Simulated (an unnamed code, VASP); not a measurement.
# GaH3: VASP beside the unnamed code

One calculation is typed for both programs; each brings its own data sets. How far apart do they land? The cell is generated by rule, not measured, and may not be a known phase. Of the first pair: The two relaxations start from unlike cells of this crystal (the structure described is the unnamed code's start), so only their ends are compared.

Calculated with the unnamed code; plane waves, with VASP 6.6.1 beside it; LDA.

### Step 1. Starting point

It takes space group Pm-3m (No. 221, cubic). Conventional cell: a = 3.919 Å, b = 3.919 Å, c = 3.919 Å, α = 90.00°, β = 90.00°, γ = 90.00°. Nearest to Ga lie 6 H at 1.96 Å. H has 2 Ga at 1.96 Å nearest. Farther neighbours are not listed.

Structure file:

```xyz
4
Lattice="3.9188 0.0000 0.0000 0.0000 3.9188 0.0000 0.0000 0.0000 3.9188" Properties=species:S:1:pos:R:3 pbc="T T T"
Ga    0.0000    0.0000    0.0000
H     1.9594    0.0000    0.0000
H     0.0000    1.9594    0.0000
H     0.0000    0.0000    1.9594
```

### Step 2. VASP: relaxation of cell and atoms, LDA, pair 1

The relaxed volume is the usual yardstick between codes: in a stiff, nearly cubic crystal its relative difference is about their pressure difference at one cell divided by the bulk modulus.

Lines of VASP's logs that name or quote its potential files are left out.

Input file INCAR:

```
SYSTEM = GaH3
PREC = Accurate
ENCUT = 500
EDIFF = 1E-07
NELM = 120
ISMEAR = 0
SIGMA = 0.1
LREAL = .FALSE.
ALGO = Normal
GGA = CA
NBANDS = 14
LORBIT = 11
LWAVE = .FALSE.
LCHARG = .FALSE.
ISIF = 3
IBRION = 2
NSW = 80
EDIFFG = -0.005
LASPH = .TRUE.
GGA_COMPAT = .FALSE.
NELMIN = 4
KPAR = 2
```

Input file POSCAR:

```
GaH3
1.0
    3.4365179731      0.0000000000      0.0000000000
    0.0000000000      3.4365179731      0.0000000000
    0.0000000000      0.0000000000      3.4365179731
Ga H
1 3
Direct
    0.0000000000      0.0000000000      0.0000000000
    0.5000000000      0.0000000000      0.0000000000
    0.0000000000      0.5000000000      0.0000000000
    0.0000000000      0.0000000000      0.5000000000
```

Input file KPOINTS:

```
Automatic mesh
0
Gamma
6 6 6
0 0 0
```

Potentials, in the order of the species: Ga_d and H (LDA family, release 64).

Command:

```console
> mpirun -np 2 vasp_std
```

Numbers of over 12 decimals in the logs are rounded to 6 here.

The program printed:

```text
[banner, memory and clock lines left out]
running    2 mpi-ranks, on    1 nodes
 distrk:  each k-point on    1 cores,    2 groups
 distr:  one band on    1 cores,    1 groups

 POSCAR found type information on POSCAR GaH
 POSCAR found :  2 types and       4 ions
 LDA part: xc-table for (Slater(with rela. corr.)+CA(PZ))
 , standard interpolation
 POSCAR, INCAR and KPOINTS ok, starting setup
 FFT: planning ... GRIDC
 FFT: planning ... GRID_SOFT
 FFT: planning ... GRID
 WAVECAR not read
 entering main loop
       N       E                     dE             d eps       ncg     rms          rms(c)
DAV:   1     0.628801558430E+02    0.62880E+02   -0.79279E+03   566   0.160E+03
DAV:   2    -0.818412918118E+01   -0.71064E+02   -0.66170E+02   644   0.306E+02
DAV:   3    -0.137024077999E+02   -0.55183E+01   -0.54980E+01   656   0.656E+01
DAV:   4    -0.137976274862E+02   -0.95220E-01   -0.95204E-01   668   0.984E+00
DAV:   5    -0.137989465673E+02   -0.13191E-02   -0.13191E-02   680   0.107E+00    0.468E+00
DAV:   6    -0.133082689997E+02    0.49068E+00   -0.32497E-01   810   0.111E+01    0.225E+00
DAV:   7    -0.131577121251E+02    0.15056E+00   -0.17608E-01   768   0.356E+00    0.361E-01
DAV:   8    -0.131556510874E+02    0.20610E-02   -0.15723E-02   668   0.181E+00    0.179E-01
DAV:   9    -0.131560998383E+02   -0.44875E-03   -0.92118E-04   620   0.311E-01    0.406E-02
DAV:  10    -0.131560789604E+02    0.20878E-04   -0.30065E-05   664   0.478E-02    0.130E-02
DAV:  11    -0.131560914456E+02   -0.12485E-04   -0.87642E-06   632   0.222E-02    0.324E-03
DAV:  12    -0.131560912794E+02    0.16618E-06   -0.36316E-07   688   0.566E-03    0.495E-04
DAV:  13    -0.131560912932E+02   -0.13757E-07   -0.30100E-08   472   0.140E-03
   1 F= -.13156091E+02 E0= -.13155105E+02  d E =-.131561E+02
 curvature:   0.00 expect dE= 0.000E+00 dE for cont linesearch  0.000E+00
 trial: gam= 0.00000 g(F)=  0.000E+00 g(S)=  0.277E-04 ort = 0.000E+00 (trialstep = 0.100E+01)
 search vector abs. value=  0.277E-04
 bond charge predicted
       N       E                     dE             d eps       ncg     rms          rms(c)
DAV:   1    -0.131562616021E+02   -0.17032E-03   -0.16982E-03   644   0.804E-01    0.702E-02
DAV:   2    -0.131561416330E+02    0.11997E-03   -0.19353E-04   692   0.307E-01    0.315E-02
DAV:   3    -0.131561138113E+02    0.27822E-04   -0.24232E-05   650   0.105E-01    0.757E-03
DAV:   4    -0.131561100905E+02    0.37208E-05   -0.41656E-06   656   0.326E-02    0.386E-04
DAV:   5    -0.131561101020E+02   -0.11526E-07   -0.11246E-07   430   0.432E-03
   2 F= -.13156110E+02 E0= -.13155124E+02  d E =-.188088E-04
 trial-energy change:   -0.000019  1 .order   -0.000016   -0.000028   -0.000005
 step:   1.1177(harm=  1.2062)  dis= 0.00000  next Energy=   -13.156110 (dE=-0.191E-04)
 reached required accuracy - stopping structural energy minimisation
```

From OUTCAR (step 2):

```text
ion  position               nearest neighbor table
   1  0.000  0.000  0.000-   2 1.72   3 1.72   4 1.72   4 1.72   3 1.72   2 1.72
   2  0.500  0.000  0.000-   1 1.72   1 1.72
   3  0.000  0.500  0.000-   1 1.72   1 1.72
   4  0.000  0.000  0.500-   1 1.72   1 1.72

  LATTYP: Found a simple cubic cell.
 ALAT       =     3.4365179731

 Subroutine GETGRP returns: Found 48 space group operations
 (whereof 48 operations were pure point group operations)

The static configuration has the point symmetry O_h .

 Found     20 irreducible k-points:

   k-points           NKPTS =     20   k-points in BZ     NKDIM =     20   number of bands    NBANDS=     14

   dimension x,y,z NGX =    28 NGY =   28 NGZ =   28
   dimension x,y,z NGXF=    56 NGYF=   56 NGZF=   56

   ENCUT  =  500.0 eV  36.75 Ry    6.06 a.u.   6.27  6.27  6.27*2*pi/ulx,y,z

   NELECT =      16.0000    total number of electrons

 k-points in reciprocal lattice and weights: Automatic mesh
   0.00000000  0.00000000  0.00000000       0.005
   0.16666667  0.00000000  0.00000000       0.028
   0.33333333  0.00000000  0.00000000       0.028
   0.50000000  0.00000000  0.00000000       0.014
   0.16666667  0.16666667  0.00000000       0.056
   0.33333333  0.16666667  0.00000000       0.111
   0.50000000  0.16666667  0.00000000       0.056
   0.33333333  0.33333333  0.00000000       0.056
   0.50000000  0.33333333  0.00000000       0.056
[...]
0.50000000  0.50000000  0.33333333       0.028
   0.50000000  0.50000000  0.50000000       0.005

 average (electrostatic) potential at core
       1 -70.3315       2 -35.3397       3 -35.3397       4 -35.3397

 E-fermi :   0.4877

 k-point     1 :       0.0000    0.0000    0.0000
  band No.  band energies     occupation
    ...
      2     -14.1900      2.00000
      3     -13.8231      2.00000
      4     -13.8231      2.00000
      5     -13.8231      2.00000
      6      -9.7434      2.00000
      7       0.9889      0.00000
      8       0.9889      0.00000
      9       4.6824      0.00000
     10       4.6824      0.00000
     11       4.6824      0.00000
    ...

 k-point     2 :       0.1667    0.0000    0.0000
  band No.  band energies     occupation
    ...
      3     -13.8297      2.00000
      4     -13.8297      2.00000
      5     -13.8226      2.00000
      6      -9.4531      2.00000
      7      -0.8773      2.00000
      8       1.0809      0.00000
      9       4.9391      0.00000
     10       4.9391      0.00000
     11       5.7358      0.00000
     12      10.0126      0.00000
    ...

 k-point     3 :       0.3333    0.0000    0.0000
  band No.  band energies     occupation
    ...
      3     -13.8428      2.00000
      4     -13.8428      2.00000
      5     -13.8217      2.00000
      6      -8.6367      2.00000
      7      -3.4733      2.00000
      8       1.2772      0.00000
      9       5.5636      0.00000
     10       5.5636      0.00000
     11       6.9851      0.00000
     12      10.9462      0.00000
    ...

  Total       -0.0047330     -0.0047330     -0.0047330      0.0000000      0.0000000      0.0000000
  in kB       -0.1870374     -0.1870374     -0.1870374      0.0000000      0.0000000      0.0000000
  external PRESSURE =      -0.1870374 kB  Pullay stress =       0.0000000 kB

  energy-cutoff  :      500.00
  volume of cell :       40.54
      direct lattice vectors                 reciprocal lattice vectors
     3.435370657  0.000000000  0.000000000     0.291089405  0.000000000  0.000000000
    -0.000000000  3.435370657 -0.000000000    -0.000000000  0.291089405  0.000000000
    -0.000000000 -0.000000000  3.435370657    -0.000000000  0.000000000  0.291089405

 POSITION                                       TOTAL-FORCE (eV/Angst)
 -----------------------------------------------------------------------------------
      0.00000      0.00000      0.00000         0.000000      0.000000      0.000000
      1.71769      0.00000      0.00000        -0.000000     -0.000000      0.000000
     -0.00000      1.71769     -0.00000        -0.000000     -0.000000      0.000000
     -0.00000     -0.00000      1.71769        -0.000000     -0.000000      0.000000
 -----------------------------------------------------------------------------------
    total drift:                               -0.000000     -0.000000     -0.000000

  FREE ENERGIE OF THE ION-ELECTRON SYSTEM (eV)
  ---------------------------------------------------
  free  energy   TOTEN  =       -13.1561101020 eV

  energy  without entropy=      -13.1541382298  energy(sigma->0) =      -13.15512417

 reached required accuracy - stopping structural energy minimisation

 total charge
# of ion       s       p       d       tot
------------------------------------------
    1        0.873   0.874  10.037  11.784
    2        0.532   0.011   0.000   0.542
    3        0.532   0.011   0.000   0.542
    4        0.532   0.011   0.000   0.542
--------------------------------------------------
tot          2.468   0.906  10.037  13.411

[... 3 further parts left out ...]
```

### Step 3. The unnamed code: relaxation of cell and atoms, LDA, pair 1

The unnamed code runs on its default PAW (the set named soft_2) files.

Its own start cell and the same functional (in two slightly different forms), mesh and smearing now go to the unnamed code, which takes its cutoff from its data sets.

Input file input.yaml:

```yaml
crystal:
  lattice:
    - [3.9188, 0.0, 0.0]
    - [0.0, 3.9188, 0.0]
    - [0.0, 0.0, 3.9188]
  atoms:
    - { symbol: Ga, position: [0.0, 0.0, 0.0] }
    - { symbol: H, position: [0.5, 0.0, 0.0] }
    - { symbol: H, position: [0.0, 0.5, 0.0] }
    - { symbol: H, position: [0.0, 0.0, 0.5] }
kpoints:
  mp_grid: { grid: [6, 6, 6] }
hamiltonian:
  xc: lda
scf:
  occupations: { method: gaussian, width: 0.1 }
output:
  forces: true
  stress: true
  eigenvalues: true
relax:
  adjacent_minimum: "off"
  f_tol: 0.05
  max_steps: 80
  cell: { stress_tol: 0.5 }
```

Command:

```console
> dft run input.yaml --threads 4 --pin off --max-ram 7168MiB --backend cpu --events-out ev --progress --plain --runs-dir out
```

The program printed:

```text
The last accepted step is kept in <dir> (removed where the run ends without a failure and the disk answers)
Engine: dft, aarch64-unknown-linux-gnu
Pseudopotentials: kind: paw
Pseudopotential: Ga, paw, valence charge 13, recommended cutoff 420 eV (normal), Ga.paw
Pseudopotential: H, paw, valence charge 1, recommended cutoff 420 eV (normal), H.paw
Functional definition: SPW92
  exchange = slater_x
  correlation = pw_c
Crystal: 4 atoms, lattice volume = 60.181 Å³
Basis set: ecut = 420 eV, 1189 PW (Γ)
Bands: 12, of which v1, the nominal top of the filled ones, is band 8 counted from 1 (7 counted from 0)
Symmetry: 48 space group operations
Space group: Pm-3m (ITA 221), of the structure as read, at distance tolerance 3.9e-5 Å
k-points: 20 of 216
Non-local potential: Ga, projectors of the file, l = 0: 2, l = 1: 2, l = 2: 3, l = 3: 1
Non-local potential: H, projectors of the file, l = 0: 2, l = 1: 1
PAW form: soft (Blöchl's): semilocal exchange-correlation on the pseudo side does not see the compensation charge
PAW frozen core: Ga, regenerated for the run's functional, and the local potential with it (the file was generated under x = pbe(κ = 0.804, μ = 0.219515), c = pbe(β = 0.066725))
PAW one-centre angular grid: Ga, 590 points (default); XC on 64 Gauss nodes
PAW one-centre angular grid: H, 110 points (default); XC on 64 Gauss nodes
Initial density: superposition of atomic densities (neutral atoms: chi_scale 0, normalization atom), corrected by the library's trained network
Initial wavefunctions: pseudopotential atomic-orbital guess
Functional: x = slater, c = lda
SCF iter   1: F=—  HF=-3751.962926 eV  |F-HF|=—  |Δ(HF+E_count)|=         —  Δρ=1.47e-2  dr2=9.85e-2  ethr=1.77e-3  ⟨swp⟩=5.4  Hψ=1346  notcnv=0
preconditioner: auto → LDOS  [insulator: Δε(μ)=0.760 eV  Ē_g=15.739 eV  σ=0.100 eV  W_gap=0.68  n_scr=6 (ndim 8)  ℏωp=19.1 eV  f_vac=0.224  D(μ)=1.72/eV (n_scr^D=18)  ε∞_Penn≈2.5  β→1.0]
SCF iter   2: F=—  HF=-3751.941129 eV  |F-HF|=—  |Δ(HF+E_count)|=   2.18e-2  Δρ=6.03e-3  dr2=1.63e-2  ethr=6.16e-4  ⟨swp⟩=2.0  Hψ=474  notcnv=0  defer=4
SCF iter   3: F=—  HF=-3751.941946 eV  |F-HF|=—  |Δ(HF+E_count)|=   8.17e-4  Δρ=4.00e-3  dr2=4.75e-3  ethr=1.02e-4  ⟨swp⟩=2.0  Hψ=465  notcnv=0  defer=4
SCF iter   4: F=—  HF=-3751.936399 eV  |F-HF|=—  |Δ(HF+E_count)|=   5.55e-3  Δρ=1.38e-3  dr2=5.92e-4  ethr=2.97e-5  ⟨swp⟩=2.0  Hψ=461  notcnv=0  defer=4
SCF iter   5: F=—  HF=-3751.936246 eV  |F-HF|=—  |Δ(HF+E_count)|=   1.53e-4  Δρ=1.45e-4  dr2=7.17e-6  ethr=3.70e-6  ⟨swp⟩=2.1  Hψ=374  notcnv=0  defer=4
SCF iter   6: F=—  HF=-3751.936240 eV  |F-HF|=—  |Δ(HF+E_count)|=   6.10e-6  Δρ=1.78e-5  dr2=1.22e-7  ethr=4.48e-8  ⟨swp⟩=2.0  Hψ=390  notcnv=0  defer=4
SCF iter   7: F=-3751.936240 eV  HF=-3751.936240 eV  |F-HF|=4.04e-10  |Δ(HF+E_count)|=   1.21e-8  Δρ=9.63e-7  dr2=7.89e-10  ethr=6.25e-10  ⟨swp⟩=5.5  Hψ=1035  notcnv=0
SCF 1 converged in 7 iterations: F = -3751.936240 eV  dr2 = 7.89e-10
  greatest PAW one-centre occupation: 0.995 electrons in one spin orbital (limit 2), on the Ga atom at site 0 (counted from 0), in its partial waves of l = 2
relax step   1: F+E_penalty+E_count = -3751.93624029 eV  Δ(F+E_penalty+E_count) = +0.000e0 eV  max|allowed force component| = 2.245e-29 eV/Å  Δτ_max = 0.0000 Å  P = -11.509 GPa  Ω = 60.181 Å³  (7 SCF iters, dr2 threshold 1.00e-7 eV, accepted)
[...]
relax step   3: F+E_penalty+E_count = -3752.85849342 eV  Δ(F+E_penalty+E_count) = -3.560e-1 eV  max|allowed force component| = 1.294e-31 eV/Å  Δτ_max = 0.0000 Å  P = -4.554 GPa  Ω = 44.239 Å³  energy of the carried Pulay correction = +1.041e-2 eV  (5 SCF iters, dr2 threshold 4.00e-7 eV, accepted)
[...]
relax step   4: F+E_penalty+E_count = -3752.91649284 eV  Δ(F+E_penalty+E_count) = -5.800e-2 eV  max|allowed force component| = 2.306e-31 eV/Å  Δτ_max = 0.0000 Å  P = +0.576 GPa  Ω = 40.222 Å³  energy of the carried Pulay correction = +1.356e-2 eV  (5 SCF iters, dr2 threshold 4.00e-7 eV, accepted)
[...]
relax step   5: F+E_penalty+E_count = -3752.91685645 eV  Δ(F+E_penalty+E_count) = -3.636e-4 eV  max|allowed force component| = 2.835e-31 eV/Å  Δτ_max = 0.0000 Å  P = +0.012 GPa  Ω = 40.582 Å³  energy of the carried Pulay correction = +1.327e-2 eV  (4 SCF iters, dr2 threshold 4.00e-7 eV, accepted)
[...]
relax step   6: F+E_penalty+E_count = -3752.91147464 eV  Δ(F+E_penalty+E_count) = +5.382e-3 eV  max|allowed force component| = 7.190e-32 eV/Å  Δτ_max = 0.0000 Å  P = -0.108 GPa  Ω = 40.582 Å³  stress off target by 1.08e-1 GPa  SCF on the basis re-selected at this cell (its energy is not comparable with the rows above)  (5 SCF iters)
basis re-selected at this cell: Δ(F+E_penalty+E_count) = +5.382e-3 eV, ΔP = -0.120 GPa vs the last step (what re-selecting the basis moved, of the pressure what is left beyond the Pulay correction that the steps carried, after the strain that the cell walked since its last selection, with what the two solves' SCF thresholds leave and, on support functions, any second-order correction that the steps lacked; it is no measure of the basis error at this ecutwfc). The dense FFT grid was sized anew with the basis: this SCF ran on 24×24×24 points, the steps before it on 27×27×27, so part of this shift can come from that change (see relax.cell in the input reference). [rest of the remark cut]
SCF converged after 5 iterations
Free energy (F): -3752.911475 eV
Harris-Foulkes:  -3752.911475 eV  (|F-HF|=0.00e0)
Internal energy: -3752.909503 eV  (E = F + TS)
E sigma→0 (E₀):  -3752.910489 eV
Entropy (-TS):   -0.001971 eV (-0.493 meV/atom)
Fermi energy:    2.533175 eV
--- Per-component energies (eV) ---
  E_band       = -130.595212
  E_kinetic    = 155.506633
  E_local      = -2364.591379  (includes V_loc(G=0)·N_el)
  E_nonlocal   = 430.987377
  E_hartree    = 1077.809292
  E_xc         = -94.623949
  E_vxc        = -92.329937  (∫ρ·V_xc dr)
  E_paw        = -1914.265047  (= ΣΔE_a)
  E_vpaw       = -415.782813  (= ΣTr[D̂ρ^β])
  E_aug_tail   = -0.003909  (compensation charges beyond the density's cutoff)
  E_ewald      = -1045.457002
  E_core_change = 1.728480  (= ΣΔE_core)
  E_smearing   = -0.001971  (= −TS)
  E_closure    = -0.000000  (closes the sum)
  Σ components = -3752.911475   (vs F -3752.911475, Δ=0.00e0)
--- Forces (eV/Å), atoms counted from 1 ---
  atom   1  Ga     0.00000000    -0.00000000    -0.00000000
  atom   2  H     -0.00000000    -0.00000000     0.00000000
  atom   3  H     -0.00000000     0.00000000    -0.00000000
  atom   4  H      0.00000000    -0.00000000     0.00000000
  max |Σ_I F_I| component: 7.36e-32 eV/Å
--- Stress (GPa, compression-positive) ---
       -0.107756       0.000000      -0.000000
        0.000000      -0.107756       0.000000
       -0.000000       0.000000      -0.107756
  P = ⅓ Tr σ = -0.1078 GPa (-1.078 kbar)
--- Band table (eV; the first three rows and the last of 20) ---
  k-point 0: bands = [... 4 lower, -11.7372, -7.6820, 3.0527, 3.0527, 6.7433, 6.7433, 6.7433, 10.4907]
  k-point 1: bands = [... 4 lower, -11.7368, -7.3921, 1.1861, 3.1438, 6.9993, 6.9993, 7.7890, 12.0616]
  k-point 2: bands = [... 4 lower, -11.7358, -6.5772, -1.4097, 3.3397, 7.6222, 7.6222, 9.0340, 12.9842]
  k-point 19: bands = [... 4 lower, -11.7948, -1.4018, -1.4018, -1.4018, -0.0739, 8.4270, 8.4270, 8.4270]
--- Relaxed structure (5 steps of the walk, 5 accepted, 1 SCFs on fresh bases) ---
  F+E_penalty+E_count = -3752.91147464 eV   max|allowed force component| = 7.190e-32 eV/Å   (the final SCF, on the basis selected at the relaxed cell)
  cell:  # Å, volume = 40.5817 Å³
    - [3.436451, 0, 0]
    - [0, 3.436451, 0]
    - [0, 0, 3.436451]
  atoms:
    - { symbol: Ga, position: [0, 0, 0] }
    - { symbol: H, position: [0.500000, 0, 0] }
    - { symbol: H, position: [0, 0.5, 0] }
    - { symbol: H, position: [0, 0, 0.5] }
```

The job ended after 1.9 s (4 threads of Arm Neoverse V2, shared host; peak memory 0.3 GiB).

In the SCF lines HF is the Harris–Foulkes energy and dr2 the Hartree energy of the density residual, in eV; the loop may stop once dr2 is under the threshold and the program's other checks hold. Hψ counts applications of the Hamiltonian.

### Step 4. Differences

Known differences besides the potentials themselves: the two LDA forms differ slightly; the cutoff is 420 eV in the unnamed code and 500 eV in VASP; VASP's log shows a relativistic correction to its local exchange, the unnamed code's none; the unnamed code adds a Pulay correction to the stress that steers its cell, VASP none. Total energies have different zeros and are not compared.

Both answers:

```
                                         quantity  unnamed  VASP  difference
                                      volume (Å³)   40.58  40.54     +0.09 %
edge a after relaxation, in the typed setting (Å)   3.437  3.435     +0.03 %
```

(Continued in part 2 of 2.)

[Lines on the potential files, build, host, timing and source positions are cut from VASP's logs without a mark.]

[Logs are printed without paths, hosts, clocks, repeated set-up lines and the standing remarks that a program may print on its own settings, such as how far it seeks lower states.]

[Hosts, paths, dates, database ids (printed as entryN), source tags and the programs' standing remarks are cut or masked in the printed files.]

[VASP runs that did not converge can be left out without a line of their own.]
